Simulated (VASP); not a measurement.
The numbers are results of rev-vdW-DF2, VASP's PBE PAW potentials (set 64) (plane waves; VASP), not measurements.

VASP ran on this input.

### POSCAR
```
Mo
1
   -1.5750000000     1.5750000000     1.5750000000
    1.5750000000    -1.5750000000     1.5750000000
    1.5750000000     1.5750000000    -1.5750000000
Mo
1
Direct
  0.0000000000   0.0000000000   0.0000000000
```

### INCAR
```
# general
SYSTEM  =Mo
PREC    =Accurate
ENCUT   =520
LREAL   =.FALSE.
LASPH   =.TRUE.

# electronic loop
EDIFF   =1E-6
NELM    =100
ALGO    =Normal
LMAXMIX =4

# smearing
ISMEAR  =1
SIGMA   =0.1

# functional
GGA     =MK
LUSE_VDW=.TRUE.
AGGAC   =0.0
PARAM1  =0.1234568
PARAM2  =0.7114
ZAB_VDW =-1.8867

# ions
IBRION  =2
NSW     =60
ISIF    =3
EDIFFG  =-0.01

# output
LWAVE   =.FALSE.
LCHARG  =.FALSE.
```

File KPOINTS:
```
Automatic mesh
0
Gamma
15 15 15
0 0 0
```

POTCAR, in this order: Mo_sv (PBE.64 set). Program: vasp_std.

Task: What will the output report for the number of irreducible k-points (NKPTS), largest plane-wave count, number of space-group operations, FFT grid (NGX, NGY, NGZ)?

Result: 
| Item | Result |
|---|---|
| number of irreducible k-points (NKPTS) | 120 |
| largest plane-wave count | 432 |
| number of space-group operations | 48 |
| FFT grid (NGX, NGY, NGZ) | 20 × 20 × 20 |

The compound is Mo in the bcc structure. The run relaxes the cell at this level, and the starting cell already met the stopping criterion at the first ionic step.
